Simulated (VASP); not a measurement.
Method: PBE GGA, VASP's PBE PAW potentials (set 64) (plane waves; VASP 6.6.1).

Input for VASP

File POSCAR:
```
La
1
    1.9405930000    -3.2402980000     0.0000000000
    1.9405930000     3.2402980000     0.0000000000
    0.0000000000     0.0000000000    12.0553800000
La
4
Direct
  0.0000000000   0.0000000000   0.5000000000
  0.0000000000   0.0000000000   0.0000000000
  0.3333330000   0.6666670000   0.2500000000
  0.6897900000   0.3564560000   0.7500000000
```

**INCAR**
```
! general
SYSTEM =La
PREC   =Accurate
ENCUT  =350   ! plane-wave cut-off (eV)
LREAL  =.False.   ! projection in real space or not
LASPH  =.True.

! electronic loop
EDIFF  =1E-6   ! SCF stop (eV)
NELM   =100   ! most electronic steps
ALGO   =Normal
LMAXMIX=6   ! l cut-off of mixed one-centre charges

! smearing
ISMEAR =1   ! Methfessel-Paxton
SIGMA  =0.1

! functional
GGA    =PE   ! PBE

! ions
ISIF   =2   ! forces and stress, cell fixed

! output
LWAVE  =.False.
LCHARG =.False.
```

KPOINTS:
```
Automatic mesh
0
Gamma
8 8 3
0 0 0
```

POTCAR, in this order: La (PBE.64 set). Program: vasp_std.

Problem. What does the run give for the energy per atom (σ→0), band gap (on the k-mesh)?

Solution. 
```json
{
 "energy per atom (σ→0)": "-4.879 eV/atom",
 "band gap (on the k-mesh)": "none (metal, semimetal or under 0.01 eV)"
}
```

### OSZICAR
```
...
DAV:   8    -0.195128145759E+02   -0.71617E-02   -0.55757E-02  6880   0.152E+00    0.270E-01
DAV:   9    -0.195141705693E+02   -0.13560E-02   -0.11981E-02  6528   0.662E-01    0.164E-01
DAV:  10    -0.195154661429E+02   -0.12956E-02   -0.40465E-03  6264   0.398E-01    0.963E-02
DAV:  11    -0.195158372309E+02   -0.37109E-03   -0.16573E-03  6592   0.262E-01    0.422E-02
DAV:  12    -0.195158413211E+02   -0.40903E-05   -0.17041E-04  6704   0.101E-01    0.243E-02
DAV:  13    -0.195158496601E+02   -0.83390E-05   -0.47444E-05  5456   0.461E-02    0.126E-02
DAV:  14    -0.195158493836E+02    0.27647E-06   -0.95917E-06  5376   0.280E-02
   1 F= -.19515849E+02 E0= -.19515859E+02  d E =0.295007E-04
```

The crystal is La in a distorted dhcp structure: the cell is slightly strained off hexagonal and the fourth atom is shifted off its ideal site, so the energy is not that of ideal dhcp La. The cell was not relaxed at this level. The run is one of a series of settings (ENCUT = 350 against the base run), some of them coarse on purpose.
